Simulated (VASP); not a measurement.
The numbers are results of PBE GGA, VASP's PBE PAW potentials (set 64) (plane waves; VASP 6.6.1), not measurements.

The input files of a VASP run:

### INCAR
```
ALGO = Normal
ISMEAR = 0   ! Gaussian
SIGMA = 0.05
LREAL = F   ! projection in real space or not
NSW = 60
LMAXMIX = 4
ENCUT = 520
ISIF = 3   ! ions, shape and volume
LWAVE = F
PREC = Accurate
EDIFF = 1E-6   ! SCF stop (eV)
GGA = PE   ! PBE
LASPH = T   ! aspherical one-centre terms
SYSTEM = ZnTe
LCHARG = F
EDIFFG = -0.01   ! ionic stop
IBRION = 2   ! conjugate gradients
NELM = 100   ! most electronic steps
```

KPOINTS:
```
Automatic mesh
0
G
7 7 7
0 0 0
```

### POSCAR
```
ZnTe
1
    0.0000000000     3.0500000000     3.0500000000
    3.0500000000     0.0000000000     3.0500000000
    3.0500000000     3.0500000000     0.0000000000
Zn Te
1 1
Direct
  0.0000000000   0.0000000000   0.0000000000
  0.2500000000   0.2500000000   0.2500000000
```

POTCAR, in this order: Zn Te (PBE.64 set). Program: vasp_std.

Energy and stress use the plane-wave basis of the starting cell. Unless said otherwise, spin-orbit coupling is left out, though it shifts the bands of the heavy elements here.

Question: Predict the energy per atom (σ→0), volume per atom, band gap (on the k-mesh).

Answer: 
```
Property                           Value
------------------------  --------------
energy per atom (σ→0)     -2.593 eV/atom
band gap (on the k-mesh)         1.07 eV
volume per atom           29.54 Å^3/atom
```

**OSZICAR**
```
...
DAV:   1    -0.520281614411E+01   -0.17798E-01   -0.22878E-01   630   0.907E+00    0.938E-01
DAV:   2    -0.518807035625E+01    0.14746E-01   -0.62341E-02   615   0.633E+00    0.323E-01
DAV:   3    -0.518625207921E+01    0.18183E-02   -0.17431E-03   576   0.523E-01    0.162E-01
DAV:   4    -0.518573573861E+01    0.51634E-03   -0.49381E-04   605   0.197E-01    0.601E-02
DAV:   5    -0.518570857077E+01    0.27168E-04   -0.37943E-05   656   0.690E-02    0.403E-02
DAV:   6    -0.518569797493E+01    0.10596E-04   -0.17286E-05   540   0.551E-02    0.653E-03
DAV:   7    -0.518569771618E+01    0.25875E-06   -0.18443E-06   368   0.268E-02
   3 F= -.51856977E+01 E0= -.51856977E+01  d E =-.136748E-01
```

The compound is ZnTe in the zinc blende structure. This run relaxes it. Symmetry was kept, so distortions that lower it aren't found.
